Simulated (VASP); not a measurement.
# ZrPbO3 (Pm-3m) in VASP: notebook

Runs on ZrPbO3. Level: LDA. Tasks: single point.

All numbers are computed with VASP 6.6.1; they aren't measurements. Logs are shortened: lines on timing, memory, paths and dates and some standing lists are left out, and cuts for length are marked.

## Step 1: The cell of the first run

Symmetry: Pm-3m, No. 221, cubic system. The conventional cell has a = 4.240 Å, b = 4.240 Å, c = 4.240 Å, α = 90.00°, β = 90.00°, γ = 90.00°. Within 3.9 Å of Pb (site symmetry m-3m) lie 12 O at 3.00 Å and 8 Zr at 3.67 Å. Zr (site symmetry m-3m) has 6 O at 2.12 Å within 2.8 Å. Within 2.8 Å of O (site symmetry 4/mmm) lie 2 Zr at 2.12 Å.

## Step 2: Single point, LDA

INCAR reads:

```
SYSTEM = ZrPbO3
ALGO = Normal
EDIFF = 1E-6
ENCUT = 600
GGA_COMPAT = .FALSE.
ISIF = 2
ISMEAR = 0
LASPH = .TRUE.
LCHARG = .TRUE.
LELF = .TRUE.
LREAL = .FALSE.
LVHAR = .TRUE.
LWAVE = .FALSE.
NBANDS = 30
NELM = 120
PREC = Accurate
SIGMA = 0.05
```

KPOINTS reads:

```
k-points
0
G
  4 4 4
  0 0 0
```

POSCAR reads:

```
ZrPbO3
1.0
    4.2400000000      0.0000000000      0.0000000000
    0.0000000000      4.2400000000      0.0000000000
    0.0000000000      0.0000000000      4.2400000000
Pb Zr O
1 1 3
Direct
    0.0000000000      0.0000000000      0.0000000000
    0.5000000000      0.5000000000      0.5000000000
    0.5000000000      0.5000000000      0.0000000000
    0.5000000000      0.0000000000      0.5000000000
    0.0000000000      0.5000000000      0.5000000000
```

Potentials or basis: VASP PAW LDA potentials, release 64 (Pb_d, Zr_sv, O).

On the command line:

```
cat potpaw_LDA.64/Pb_d/POTCAR potpaw_LDA.64/Zr_sv/POTCAR potpaw_LDA.64/O/POTCAR > POTCAR
mpirun -np 1 vasp_std > vasp.out
```

OUTCAR:

```text
SYSTEM = ZrPbO3
   EDIFF = 1E-6
   ENCUT = 600
   ISIF = 2
   ISMEAR = 0
   LASPH = .TRUE.
   LREAL = .FALSE.
   NELM = 120
   PREC = Accurate

 ion  position               nearest neighbor table
   1  0.000  0.000  0.000-   3 3.00   4 3.00   5 3.00   4 3.00   5 3.00   3 3.00   5 3.00   5 3.00
                             3 3.00   4 3.00   4 3.00   3 3.00   2 3.67   2 3.67   2 3.67   2 3.67
   2  0.500  0.500  0.500-   3 2.12   4 2.12   5 2.12   3 2.12   4 2.12   5 2.12   1 3.67   1 3.67
                             1 3.67   1 3.67   1 3.67   1 3.67   1 3.67   1 3.67
   3  0.500  0.500  0.000-   2 2.12   2 2.12   1 3.00   1 3.00   1 3.00   1 3.00
   4  0.500  0.000  0.500-   2 2.12   2 2.12   1 3.00   1 3.00   1 3.00   1 3.00
   5  0.000  0.500  0.500-   2 2.12   2 2.12   1 3.00   1 3.00   1 3.00   1 3.00

  LATTYP: Found a simple cubic cell.
 ALAT       =     4.2400000000

  Lattice vectors:

 A1 = (   4.2400000000,   0.0000000000,   0.0000000000)
 A2 = (   0.0000000000,   4.2400000000,   0.0000000000)
 A3 = (   0.0000000000,   0.0000000000,   4.2400000000)

Analysis of symmetry for initial positions (statically):
=====================================================================
 Subroutine PRICEL returns:
 Original cell was already a primitive cell.

 Routine SETGRP: Setting up the symmetry group for a
 simple cubic supercell.

 Subroutine GETGRP returns: Found 48 space group operations
 (whereof 48 operations were pure point group operations)
 out of a pool of 48 trial point group operations.

The static configuration has the point symmetry O_h .

Analysis of symmetry for dynamics (positions and initial velocities):
=====================================================================
 Subroutine PRICEL returns:
 Original cell was already a primitive cell.

 Routine SETGRP: Setting up the symmetry group for a
 simple cubic supercell.

 Subroutine GETGRP returns: Found 48 space group operations
 (whereof 48 operations were pure point group operations)
 out of a pool of 48 trial point group operations.

The dynamic configuration has the point symmetry O_h .

 Subroutine INISYM returns: Found 48 space group operations
 (whereof 48 operations are pure point group operations),
 and found     1 'primitive' translations

----------------------------------------------------------------------------------------

                                     Primitive cell

  volume of cell :      76.2250

  direct lattice vectors                    reciprocal lattice vectors
     4.240000000  0.000000000  0.000000000     0.235849057  0.000000000  0.000000000
     0.000000000  4.240000000  0.000000000     0.000000000  0.235849057  0.000000000
     0.000000000  0.000000000  4.240000000     0.000000000  0.000000000  0.235849057

  length of vectors
     4.240000000  4.240000000  4.240000000     0.235849057  0.235849057  0.235849057

  position of ions in fractional coordinates (direct lattice)
     0.000000000  0.000000000  0.000000000
     0.500000000  0.500000000  0.500000000
     0.500000000  0.500000000  0.000000000
     0.500000000  0.000000000  0.500000000
     0.000000000  0.500000000  0.500000000

  ion indices of the primitive-cell ions
   primitive index   ion index
                 1           1
                 2           2
                 3           3
                 4           4
                 5           5

----------------------------------------------------------------------------------------

 KPOINTS: k-points

Automatic generation of k-mesh.
 Grid dimensions read from file:
 generate k-points for:    4    4    4

 Generating k-lattice:

  Cartesian coordinates                     Fractional coordinates (reciprocal lattice)
     0.058962264  0.000000000  0.000000000     0.250000000  0.000000000  0.000000000
     0.000000000  0.058962264  0.000000000     0.000000000  0.250000000  0.000000000
     0.000000000  0.000000000  0.058962264     0.000000000  0.000000000  0.250000000

  Length of vectors
     0.058962264  0.058962264  0.058962264

  Shift w.r.t. Gamma in fractional coordinates (k-lattice)
     0.000000000  0.000000000  0.000000000

 Subroutine IBZKPT returns following result:
 ===========================================

 Found     10 irreducible k-points:

 Following reciprocal coordinates:
            Coordinates               Weight
  0.000000  0.000000  0.000000      1.000000
  0.250000  0.000000  0.000000      6.000000
  0.500000  0.000000  0.000000      3.000000
  0.250000  0.250000  0.000000     12.000000
  0.500000  0.250000  0.000000     12.000000
  0.500000  0.500000  0.000000      3.000000
  0.250000  0.250000  0.250000      8.000000
  0.500000  0.250000  0.250000     12.000000
  0.500000  0.500000  0.250000      6.000000
  0.500000  0.500000  0.500000      1.000000
   k-points           NKPTS =     10   k-points in BZ     NKDIM =     10   number of bands    NBANDS=     30
   number of dos      NEDOS =    301   number of ions     NIONS =      5
   total plane-waves  NPLWV =  46656
   dimension x,y,z NGX =    36 NGY =   36 NGZ =   36
   dimension x,y,z NGXF=    72 NGYF=   72 NGZF=   72
   ions per type =               1   1   3
   NGX,Y,Z   is equivalent  to a cutoff of  14.12, 14.12, 14.12 a.u.
   NGXF,Y,Z  is equivalent  to a cutoff of  28.23, 28.23, 28.23 a.u.
 SYSTEM =  ZrPbO3
   PREC   = accura    normal or accurate (medium, high low for compatibility)
   ISTART =      0    job   : 0-new  1-cont  2-samecut
   ICHARG =      2    charge: 1-file 2-atom 10-const
   ISPIN  =      1    spin polarized calculation?
   LNONCOLLINEAR =      F non collinear calculations
   LSORBIT =      F    spin-orbit coupling
   LASPH  =      T    aspherical Exc in radial PAW
   ENCUT  =  600.0 eV  44.10 Ry    6.64 a.u.   8.47  8.47  8.47*2*pi/ulx,y,z
   NELM   =    120;   NELMIN=  2; NELMDL= -5     # of ELM steps
   EDIFF  = 0.1E-05   stopping-criterion for ELM
   LREAL  =      F    real-space projection
   EDIFFG = 0.1E-04   stopping-criterion for IOM
   NSW    =      0    number of steps for IOM
   IBRION =     -1    ionic relax: 0-MD 1-quasi-New 2-CG
   NFREE  =      0    steps in history (QN), initial steepest desc. (CG)
   ISIF   =      2    stress and relaxation
   ISYM   =      2    0-nonsym 1-usesym 2-fastsym
   POTIM  = 0.5000    time-step for ionic-motion
   TEBEG  =    0.0;   TEEND  =   0.0 temperature during run
   PSTRESS=    0.0 pullay stress
   NELECT =      44.0000    total number of electrons
   NUPDOWN=      -1.0000    fix difference up-down
   EMIN   =  10.00;   EMAX   =-10.00  energy-range for DOS
   EFERMI =   0.00;   METHOD = LEGACY
   ISMEAR =     0;   SIGMA  =   0.05  broadening in eV -4-tet -1-fermi 0-gaus
   EFERMI_NEDOS =   21; number of points for ismear=-14 and -15
   IALGO  =     38    algorithm
   IMIX   =      4    mixing-type and parameters
     AMIX     =   0.40;   BMIX     =  1.00
     AMIX_MAG =   1.60;   BMIX_MAG =  1.00
  volume/ion in A,a.u.               =      15.25       102.88
  Fermi-wavevector in a.u.,A,eV,Ry     =   1.363096  2.575878 25.280053  1.858031
  Thomas-Fermi vector in A             =   2.489529
   LORBIT       =      0    0 simple, 1 ext, 2 COOP (PROOUT), +10 PAW based schemes
   GGA     = CA    functional components
   LHFCALC =     F    Hartree Fock is set to
   AEXX    =    0.0000 exact exchange contribution
   IVDW    =     0    specifies the selected vdW correction
   LEPSILON=     F    determine dielectric tensor
   LRPA    =     F    only Hartree local field effects (RPA)
 non-spin polarized calculation
 Gauss-broadening in eV      SIGMA  =   0.05
  energy-cutoff  :      600.00
  volume of cell :       76.23
 maximum number of plane-waves:      2560
 NGX is ok and might be reduce to    36
   NGX = 17   NGY = 17   NGZ = 17

 number of electron      44.0000019 magnetization

 Free energy of the ion-electron system (eV)
  ---------------------------------------------------
  ext. energy  EPLUGINS =         0.00000000
  ---------------------------------------------------
  free energy    TOTEN  =       -42.85496589 eV

  energy without entropy =      -42.85496589  energy(sigma->0) =      -42.85496589

 E-fermi :   4.8304     XC(G=0): -11.1418

 val. band max:        4.5889700321   @ k =   0.5000   0.5000   0.0000
 cond. band min:       6.6877662348   @ k =   0.5000   0.0000   0.0000
 fundamental gap:      2.0987962027
 Fermi energy:         4.8303902903

 k-point     1 :       0.0000    0.0000    0.0000
  band No.  band energies     occupation
      1     -42.3777      2.00000
      2     -20.6500      2.00000
      3     -20.6500      2.00000
      4     -20.6500      2.00000
      5     -11.7076      2.00000
      6     -11.5023      2.00000
[... 22 lines left out ...]
     29      11.5397      0.00000
     30      11.5397      0.00000

 k-point     2 :       0.2500    0.0000    0.0000
  band No.  band energies     occupation
      1     -42.3764      2.00000
      2     -20.7558      2.00000
      3     -20.6475      2.00000
      4     -20.6475      2.00000
      5     -11.5463      2.00000
      6     -11.4193      2.00000
[... 22 lines left out ...]
     29      11.5996      0.00000
     30      13.0209      0.00000

 k-point     3 :       0.5000    0.0000    0.0000
  band No.  band energies     occupation
      1     -42.3750      2.00000
      2     -20.8566      2.00000
      3     -20.6450      2.00000
      4     -20.6450      2.00000
      5     -11.4356      2.00000
      6     -11.2898      2.00000
[... 22 lines left out ...]
     29      11.6419      0.00000
     30      13.9496      0.00000

 k-point     4 :       0.2500    0.2500    0.0000
  band No.  band energies     occupation
      1     -42.3750      2.00000
      2     -20.7535      2.00000
      3     -20.7516      2.00000
      4     -20.6449      2.00000
      5     -11.5250      2.00000
      6     -11.3153      2.00000
[... 154 lines left out ...]
     29      13.8035      0.00000
     30      15.0734      0.00000

 k-point     9 :       0.5000    0.5000    0.2500
  band No.  band energies     occupation
      1     -42.3710      2.00000
      2     -20.8461      2.00000
      3     -20.8461      2.00000
      4     -20.7437      2.00000
      5     -11.4789      2.00000
      6     -11.3208      2.00000
[... 22 lines left out ...]
     29      14.0236      0.00000
     30      15.4900      0.00000

 k-point    10 :       0.5000    0.5000    0.5000
  band No.  band energies     occupation
      1     -42.3696      2.00000
      2     -20.8433      2.00000
      3     -20.8433      2.00000
      4     -20.8433      2.00000
      5     -11.3798      2.00000
      6     -11.3798      2.00000
[... 22 lines left out ...]
     29      14.5466      0.00000
     30      14.5466      0.00000

------------------------ aborting loop because EDIFF is reached ----------------------------------------

  FORCE on cell =-STRESS in cart. coord.  units (eV):
  Direction    XX          YY          ZZ          XY          YZ          ZX
  --------------------------------------------------------------------------------------
  -------------------------------------------------------------------------------------
  Total       -6.4923381     -6.4923381     -6.4923381      0.0000000      0.0000000     -0.0000000
  in kB     -136.4627573   -136.4627573   -136.4627573      0.0000000      0.0000000     -0.0000000
  external PRESSURE =    -136.4627573 kB  Pullay stress =       0.0000000 kB

 VOLUME and BASIS-vectors are now :
 -----------------------------------------------------------------------------
  energy-cutoff  :      600.00
  volume of cell :       76.23
      direct lattice vectors                 reciprocal lattice vectors
     4.240000000  0.000000000  0.000000000     0.235849057  0.000000000  0.000000000
     0.000000000  4.240000000  0.000000000     0.000000000  0.235849057  0.000000000
     0.000000000  0.000000000  4.240000000     0.000000000  0.000000000  0.235849057

 POSITION                                       TOTAL-FORCE (eV/Angst)
 -----------------------------------------------------------------------------------
      0.00000      0.00000      0.00000         0.000000      0.000000      0.000000
      2.12000      2.12000      2.12000         0.000000      0.000000      0.000000
      2.12000      2.12000      0.00000         0.000000      0.000000      0.000000
      2.12000      0.00000      2.12000         0.000000      0.000000      0.000000
      0.00000      2.12000      2.12000         0.000000      0.000000      0.000000
 -----------------------------------------------------------------------------------
    total drift:                                0.000000      0.000000      0.000000

  FREE ENERGIE OF THE ION-ELECTRON SYSTEM (eV)
  ---------------------------------------------------
  free  energy   TOTEN  =       -42.8549658917 eV

  energy  without entropy=      -42.8549658917  energy(sigma->0) =      -42.85496589
```

It took 40 s on 1 thread of Intel Xeon (Emerald Rapids), shared host; peak memory 0.18 GiB.

Results:

* Free energy: -42.8550 eV
* Pressure: -13.6 GPa
* Band gap on the k mesh: 2.10 eV (least direct gap 2.29 eV)

Caveat: the cell stands under tension; spin-orbit coupling is left out, which moves the levels of the heavy elements. A k mesh can miss the band edges.

## Step 3: Single point, LDA (13.87 Å³/atom)

This run uses another cell than the first one, of 13.87 Å³/atom.

INCAR reads:

```
SYSTEM = ZrPbO3
ALGO = Normal
EDIFF = 1E-6
ENCUT = 600
GGA = CA
GGA_COMPAT = .FALSE.
ISIF = 2
ISMEAR = 0
LASPH = .TRUE.
LCHARG = .FALSE.
LREAL = .FALSE.
LWAVE = .FALSE.
NBANDS = 30
NELM = 120
PREC = Accurate
SIGMA = 0.02
```

KPOINTS reads:

```
k-points
0
G
  8 8 8
  0 0 0
```

POSCAR, as its differences from that of step 2:

```diff
@@ -2,5 +2,5 @@
 1.0
-    4.2400000000      0.0000000000      0.0000000000
-    0.0000000000      4.2400000000      0.0000000000
-    0.0000000000      0.0000000000      4.2400000000
+    4.1089000000      0.0000000000      0.0000000000
+    0.0000000000      4.1089000000      0.0000000000
+    0.0000000000      0.0000000000      4.1089000000
 Pb Zr O
```

Potentials or basis: VASP PAW LDA potentials, release 64 (Pb_d, Zr_sv, O).

On the command line:

```
cat potpaw_LDA.64/Pb_d/POTCAR potpaw_LDA.64/Zr_sv/POTCAR potpaw_LDA.64/O/POTCAR > POTCAR
mpirun -np 1 vasp_std > vasp.out
```

Run time: 86 s. Hardware: 1 thread of Intel Xeon 8481C, shared host; peak memory 0.23 GiB.

Results (log left out):

* Free energy: -43.1675 eV
* Pressure: 0.3 GPa
* Band gap on the k mesh: 2.34 eV

Levels at points of the mesh, in eV from the valence-band top:
| k point | band 19 | band 20 | band 21 | band 22 | band 23 | band 24 | band 25 | band 26 |
| --- | --- | --- | --- | --- | --- | --- | --- | --- |
| (0.00, 0.00, 0.00) | -1.12 | -0.38 | -0.38 | -0.38 | 3.67 | 3.67 | 3.67 | 6.55 |
| (0.50, 0.00, 0.00) | -1.37 | -0.44 | -0.44 | 0.00 | 2.34 | 3.72 | 5.13 | 5.13 |
| (0.50, 0.50, 0.00) | -2.22 | -1.60 | -0.73 | -0.04 | 4.28 | 4.48 | 4.48 | 6.03 |
| (0.50, 0.50, 0.50) | -3.59 | -0.07 | -0.07 | -0.07 | 5.74 | 5.74 | 5.74 | 7.43 |

Caveat: spin-orbit coupling is left out, which moves the levels of the heavy elements. A k mesh can miss the band edges.

(Continued in part 2 of 2.)
